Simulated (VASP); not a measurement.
# Ti2Al3Ni (P-6m2) in VASP: further runs, part 2 of 2

VASP 6.6.1.

## (3) Single point, PBE, collinear spin, ferromagnetic start

This run uses another cell than the first one, of 16.70 Å³/atom.

INCAR reads:

```
SYSTEM = Ti2Al3Ni
PREC = Accurate ; ENCUT = 600
EDIFF = 1E-6 ; ISMEAR = 0
SIGMA = 0.1 ; LREAL = .FALSE.
LASPH = .TRUE. ; NELM = 200
ALGO = Normal ; ISIF = 2
LWAVE = .FALSE. ; LCHARG = .FALSE.
ISPIN = 2 ; MAGMOM = 0 0 0 0 0 2
LORBIT = 11 ; LMAXMIX = 4
GGA = PE ; NBANDS = 34
GGA_COMPAT = .FALSE.
```

KPOINTS reads:

```
regular mesh
0
G
  6 6 4
  0 0 0
```

POSCAR reads:

```
Ti2Al3Ni
1.0
    3.9947803600      0.0000000000      0.0000000000
   -1.9973901800      3.4595812700      0.0000000000
    0.0000000000      0.0000000000      7.2512641000
Ti Al Ni
2 3 1
Direct
    0.6666666700      0.3333333300      0.7637322600
    0.6666666700      0.3333333300      0.2362677400
    0.0000000000      0.0000000000      0.8346695200
    0.0000000000      0.0000000000      0.1653304800
    0.3333333300      0.6666666700      0.5000000000
    0.0000000000      0.0000000000      0.5000000000
```

Potentials or basis: VASP PAW PBE potentials, release 64 (Ti_sv, Al, Ni).

Command:

```console
$ cat potpaw_PBE.64/Ti_sv/POTCAR potpaw_PBE.64/Al/POTCAR potpaw_PBE.64/Ni/POTCAR > POTCAR
$ mpirun -np 1 vasp_std > vasp.out
```

OUTCAR:

```text
SYSTEM = Ti2Al3Ni
   PREC = Accurate
   ENCUT = 600
   EDIFF = 1E-6
   ISMEAR = 0
   LREAL = .FALSE.
   LASPH = .TRUE.
   NELM = 200
   ISIF = 2
   ISPIN = 2
   LORBIT = 11
   GGA = PE

 ion  position               nearest neighbor table
   1  0.667  0.333  0.764-   3 2.36   3 2.36   3 2.36   5 3.00   6 3.00   5 3.00   6 3.00   6 3.00
                             5 3.00
   2  0.667  0.333  0.236-   4 2.36   4 2.36   4 2.36   5 3.00   6 3.00   5 3.00   6 3.00   6 3.00
                             5 3.00
   3  0.000  0.000  0.835-   1 2.36   1 2.36   1 2.36   4 2.40   6 2.43   5 3.35   5 3.35   5 3.35

   4  0.000  0.000  0.165-   2 2.36   2 2.36   2 2.36   3 2.40   6 2.43   5 3.35   5 3.35   5 3.35

   5  0.333  0.667  0.500-   6 2.31   6 2.31   6 2.31   1 3.00   2 3.00   1 3.00   2 3.00   1 3.00
[... 1754 lines left out ...]
      1.99739      1.15319      1.71324        -0.000000      0.000000      2.130622
      0.00000      0.00000      6.05241         0.000000      0.000000      0.730811
      0.00000      0.00000      1.19885         0.000000      0.000000     -0.730811
     -0.00000      2.30639      3.62563         0.000000      0.000000      0.000000
      0.00000      0.00000      3.62563         0.000000      0.000000      0.000000
 -----------------------------------------------------------------------------------
    total drift:                               -0.000080      0.000046     -0.000000

  FREE ENERGIE OF THE ION-ELECTRON SYSTEM (eV)
  ---------------------------------------------------
  free  energy   TOTEN  =       -28.8254846154 eV

  energy  without entropy=      -28.7898575185  energy(sigma->0) =      -28.80767107

 total charge

# of ion       s       p       d       tot
------------------------------------------
    1        2.199   6.108   2.026  10.332
    2        2.199   6.108   2.026  10.332
    3        0.515   0.443   0.000   0.958
    4        0.515   0.443   0.000   0.958
    5        0.431   0.386   0.000   0.817
    6        0.522   0.548   8.425   9.494
--------------------------------------------------
tot          6.381  14.035  12.477  32.893

 magnetization (x)

# of ion       s       p       d       tot
------------------------------------------
    1        0.000   0.000   0.001   0.001
    2        0.000   0.000   0.001   0.001
    3        0.000   0.000   0.000   0.000
    4        0.000   0.000   0.000   0.000
    5       -0.000   0.000   0.000  -0.000
    6       -0.000  -0.000   0.000   0.000
--------------------------------------------------
tot          0.000   0.000   0.002   0.002
```

stdout:

```text
POSCAR found type information on POSCAR TiAlNi
 POSCAR found :  3 types and       6 ions
 scaLAPACK will be used
 LDA part: xc-table for (Slater+PW92), standard interpolation
 POSCAR, INCAR and KPOINTS ok, starting setup
 FFT: planning ... GRIDC
 FFT: planning ... GRID_SOFT
 FFT: planning ... GRID
 WAVECAR not read
 entering main loop
```

It took 8.9 min on 1 thread of Oxide Virtual Turin-like, shared host; peak memory 0.32 GiB.

Results:

```
Free energy                                           : -28.8255 eV
Pressure                                              : 12.5 GPa
Largest force                                         : 2.131 eV/Å
Net moment                                            : 0.00 μB per cell
Valence electrons inside the program's atomic spheres : Ti 10.33; Al 0.96, 0.82 (each value once); Ni 9.49
```

Forces on the atoms (eV/Å):
```
Ti   0.000  0.000 -2.131
Ti   0.000  0.000  2.131
Al   0.000  0.000  0.731
Al   0.000  0.000 -0.731
Al   0.000  0.000  0.000
Ni   0.000  0.000  0.000
```

Caveat: the stress differs along the axes, from -11 to 24 GPa; the moments typed at the start vanished in this run; forces of over 1 eV/Å act on the atoms, so gaps and moduli don't describe the material at rest.

## (4) Single point, PBE, collinear spin, ferromagnetic start

This run uses another cell than the first one, of 19.71 Å³/atom.

INCAR reads:

```
PREC = Accurate ; ENCUT = 600
EDIFF = 1E-6 ; ISMEAR = 0
SIGMA = 0.1 ; LREAL = False
LASPH = True ; NELM = 200
ALGO = Normal ; ISIF = 2
LWAVE = False ; LCHARG = False
ISPIN = 2 ; MAGMOM = 0 0 0 0 0 2
LORBIT = 11 ; LMAXMIX = 4
GGA = PE ; NBANDS = 34
GGA_COMPAT = False
```

KPOINTS reads:

```
Automatic mesh
0
Gamma
  6 6 4
```

POSCAR reads:

```
Ti2Al3Ni
1.0
    4.3181821324      0.0000000000      0.0000000000
   -2.1590910662      3.7396554248      0.0000000000
    0.0000000000      0.0000000000      7.3245172173
Ti Al Ni
2 3 1
Direct
    0.6666666667      0.3333333333      0.6597626679
    0.6666666667      0.3333333333      0.3402373321
    0.0000000000      0.0000000000      0.8290979463
    0.0000000000      0.0000000000      0.1709020537
    0.3333333333      0.6666666667      0.5000000000
    0.0000000000      0.0000000000      0.5000000000
```

Command:

```console
$ cat potpaw_PBE.64/Ti_sv/POTCAR potpaw_PBE.64/Al/POTCAR potpaw_PBE.64/Ni/POTCAR > POTCAR
$ mpirun -np 1 vasp_std > vasp.out
```

Run time: 9 min. Hardware: 1 thread of Oxide Virtual Turin-like, shared host; peak memory 0.39 GiB.

It converged, with:

| Item | Value |
| --- | --- |
| Free energy | -31.5463 eV |
| Pressure | 0.4 GPa |
| Largest force | 0.240 eV/Å |
| Net moment | 1.18 μB per cell |
| Site moments | Ti +0.51; Al -0.00, -0.01 (each value once); Ni +0.04 μB |
| Valence electrons inside the program's atomic spheres | Ti 10.36; Al 0.81, 0.82 (each value once); Ni 9.46 |

Forces in eV/Å, atoms in the order of the input:
```
Ti   0.000  0.000  0.240
Ti   0.000  0.000 -0.240
Al   0.000  0.000 -0.078
Al   0.000  0.000  0.078
Al   0.000  0.000  0.000
Ni   0.000  0.000  0.000
```

Stress tensor (GPa, compression positive):
```
 0.67  0.00  0.00
 0.00  0.67  0.00
 0.00  0.00 -0.07
```

Levels at points of the mesh, in eV from the Fermi level:
Spin up:
| k point | band 18 | band 19 | band 20 | band 21 | band 22 | band 23 | band 24 | band 25 | band 26 | band 27 |
| --- | --- | --- | --- | --- | --- | --- | --- | --- | --- | --- |
| (0.00, 0.00, 0.00) | -1.60 | -0.59 | -0.27 | -0.27 | 0.59 | 0.59 | 0.80 | 1.82 | 1.82 | 2.64 |
| (0.50, 0.00, 0.00) | -1.94 | -1.47 | -0.85 | -0.59 | -0.36 | 0.42 | 0.78 | 0.84 | 0.91 | 1.01 |
| (0.00, 0.00, 0.50) | -1.56 | -1.09 | -0.34 | -0.19 | -0.19 | 0.39 | 0.39 | 1.60 | 1.60 | 2.63 |
| (0.50, 0.00, 0.50) | -1.61 | -1.13 | -1.09 | -0.66 | 0.05 | 0.19 | 0.26 | 0.44 | 0.98 | 1.30 |
Spin down:
```tsv
k point	band 17	band 18	band 19	band 20	band 21	band 22	band 23	band 24	band 25	band 26
(0.00, 0.00, 0.00)	-1.45	-1.45	-0.03	-0.03	0.58	0.79	0.79	1.17	2.04	2.04
(0.50, 0.00, 0.00)	-2.48	-1.77	-1.36	-0.78	-0.26	0.24	0.78	1.02	1.10	1.17
(0.00, 0.00, 0.50)	-1.40	-1.40	-0.78	0.05	0.05	0.56	0.56	0.66	1.79	1.79
(0.50, 0.00, 0.50)	-1.76	-1.56	-1.05	-0.94	0.23	0.29	0.34	0.35	0.88	1.20
```
